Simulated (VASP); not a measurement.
Band gaps of PbS (rock salt) from VASP (PAW), without and with spin-orbit coupling. Semilocal levels are at their own relaxed cell, hybrids and mBJ at PBE's; 0.00 means no gap at that level.  Unless said otherwise, spin-orbit coupling is left out, though it shifts the bands of the heavy elements here.

The cell of the PBE run:

Space group Fm-3m (No. 225); a = b = c = 6.0038 Å, α = β = γ = 90.00°

| atom | site | symmetry | x | y | z |
|---|---|---|---|---|---|
| Pb | 4a | m-3m | 0.0000 | 0.0000 | 0.0000 |
| S | 4b | m-3m | 0.5000 | 0.5000 | 0.5000 |
(The calculation used a cell of 2 atoms; values per cell refer to that cell.)

```tsv
level	gap without SOC (eV)	gap with SOC (eV)	shift (eV)
PBE	0.49	…	…
PBEsol	0.19	…	…
```

**Question.** Some entries are withheld; supply them.

**Answer.** 
- PBEsol, gap with SOC (eV): 0.14
- PBEsol, shift (eV): -0.05
- PBE, gap with SOC (eV): 0.14
- PBE, shift (eV): -0.35

The shift is the change in the gap's size. Spin-orbit coupling is about as strong at both levels, but at PBEsol's smaller cell it is enough to close the gap at L and reopen it with the band edges inverted. The small PBEsol shift therefore doesn't mean a weak spin-orbit effect.

Only levels that ran to the end are used. Left out are those held back, those with too coarse a band path, GW runs whose mesh misses a band edge, hybrids' fits of cells that aren't cubic and levels without matching references; a question may draw on a part of the rest.

The compound is PbS in the rock salt structure.
